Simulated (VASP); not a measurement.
Here is a VASP 6.6.1 calculation.

The input INCAR:

```
SYSTEM = Cu5C2
  PREC = Accurate
  ENCUT = 520
  EDIFF = 1E-6
  ISMEAR = -1
  SIGMA = 0.05
  LREAL = .FALSE.
  LASPH = .TRUE.
  NELM = 80
  ALGO = Fast
  ISIF = 2
  LWAVE = .FALSE.
  LCHARG = .FALSE.
  GGA = BO
  LUSE_VDW = .TRUE.
  AGGAC = 0.0
  PARAM1 = 0.1833333333
  PARAM2 = 0.22
  NBANDS = 40
```

Contents of KPOINTS:

```
regular mesh
0
G
  12 12 1
  0 0 0
```

POSCAR

```
Cu5C2
1.0
    2.5560000000      0.0000000000      0.0000000000
   -1.2780000000      2.2135609321      0.0000000000
    0.0000000000      0.0000000000     24.5980000000
Cu C
5 2
Direct
    0.0000000000      0.0000000000      0.2642491259
    0.3333333333      0.6666666667      0.3490934222
    0.6666666667      0.3333333333      0.4339377185
    0.0000000000      0.0000000000      0.5187820148
    0.3333333333      0.6666666667      0.6036263111
    0.3333333333      0.6666666667      0.7357508741
    0.6666666667      0.3333333333      0.7357508741
```

Potentials or basis: VASP PAW PBE potentials, release 64 (Cu, C).

Command:

```bash
$ cat potpaw_PBE.64/Cu/POTCAR potpaw_PBE.64/C/POTCAR > POTCAR
$ mpirun -np 1 vasp_std > vasp.out
```

(1) Predict the band gap on the k mesh.

(2) What does it give for the largest force?

Answers

(1) none (metal or under the smearing width).

(2) 0.034 eV/Å.

Caveat: the PAW data sets were made with another functional, which shifts forces and pressure a little.

Time and hardware: the optB88-vdW single point behind this (7 atoms in its input) took 8 min on one MPI rank of Intel Xeon Platinum 8259CL (Skylake/Cascade Lake). The host was shared, so the time is rough.
